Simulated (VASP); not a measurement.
Consider the following.

```
CELL_PARAMETERS angstrom
      1.82738    -3.16512     0.00000
      1.82738     3.16512     0.00000
      0.00000     0.00000     5.71007
ATOMIC_POSITIONS crystal
  Gd 0.33333 0.66667 0.25000
  Gd 0.66667 0.33333 0.78503
```

The numbers are results of PBE GGA, VASP's PBE PAW potentials (set 64) (plane waves; VASP 6.6.1), not measurements. Settings: 480 eV cut-off, 10×10×6 Γ-centred mesh, first-order Methfessel-Paxton smearing of 0.10 eV, potentials Gd_3.

The 4f electrons are frozen in the core of the lanthanide potential, so 4f levels, which can set the real gap, and their magnetism are missing.

Q: Give the force on each atom (eV/Å).

A: 
```tsv
atom	Fx	Fy	Fz
Gd1	0.000	0.000	0.613
Gd2	0.000	0.000	-0.613
```

Q: Give the stress tensor in GPa (positive for a compressed cell).

A: 
```
-0.32   0.00   0.00
 0.00  -0.32   0.00
 0.00   0.00   1.07
```
The pressure is its mean diagonal, 0.14 GPa.

The compound is Gd in the hcp structure. This cell was strained or had an atom moved on purpose.
